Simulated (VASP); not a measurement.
All values below come from PBEsol GGA, VASP's PBE PAW potentials (set 64) (plane waves; VASP).

A VASP calculation is set up with these files.

**KPOINTS**
```
K-points
0
G
2 2 3
0 0 0
```

POSCAR:
```
Ti2N
4.8734950
  1.0000000000   0.0000000000   0.0000000000
  0.0000000000   1.0000000000   0.0000000000
  0.0000000000   0.0000000000   0.6135645979
Ti N
4 2
direct
  0.2960000000   0.2960000000   0.0000000000
  0.2040000000   0.7960000000   0.5000000000
  0.7040000000   0.7040000000   0.0000000000
  0.7960000000   0.2040000000   0.5000000000
  0.0000000000   0.0000000000   0.0000000000
  0.5000000000   0.5000000000   0.5000000000
```

**INCAR**
```
SYSTEM = Ti2N
PREC = Accurate; ENCUT = 400; LREAL = F
LASPH = T
EDIFF = 1E-6; NELM = 100; ALGO = Normal
LMAXMIX = 4
ISMEAR = -1; SIGMA = 0.136
GGA = PS
ISIF = 2
LWAVE = F; LCHARG = F
```

POTCAR, in this order: Ti_sv N (PBE.64 set). Program: vasp_std.

Gaps are read on the run's mesh, which can miss a band edge.

What does the run give for the energy per atom (σ→0), band gap (on the k-mesh)?

The energy per atom (σ→0) is -9.934 eV/atom and the band gap (on the k-mesh) is none (metal, semimetal or under 0.01 eV).

### OSZICAR
```
...
DAV:   8    -0.596923753518E+02    0.11416E-01   -0.63366E-01   526   0.380E+00    0.239E+00
DAV:   9    -0.596947125314E+02   -0.23372E-02   -0.26058E-01   560   0.286E+00    0.857E-01
DAV:  10    -0.596910112785E+02    0.37013E-02   -0.73611E-02   558   0.187E+00    0.261E-01
DAV:  11    -0.596917905474E+02   -0.77927E-03   -0.19491E-03   590   0.361E-01    0.126E-01
DAV:  12    -0.596916758297E+02    0.11472E-03   -0.11535E-03   584   0.191E-01    0.219E-02
DAV:  13    -0.596916710652E+02    0.47645E-05   -0.96040E-05   616   0.650E-02    0.122E-02
DAV:  14    -0.596916709211E+02    0.14412E-06   -0.87611E-06   496   0.246E-02
   1 F= -.59691671E+02 E0= -.59605246E+02  d E =-.172850E+00
```

The structure comes from a measured Ti2N entry (P4_2/mnm) of the Crystallography Open Database, whose conditions weren't checked. The cell was scaled from the measured one, so its lattice constants aren't the measured values, and it was not relaxed at this level. The k-mesh is coarse (spacing up to 0.70 per Å, 2π included), so the numbers may not be converged in it. The run is one of a series of settings (KPOINTS 2×2×3 Γ-centred mesh against the base run), some of them coarse on purpose.
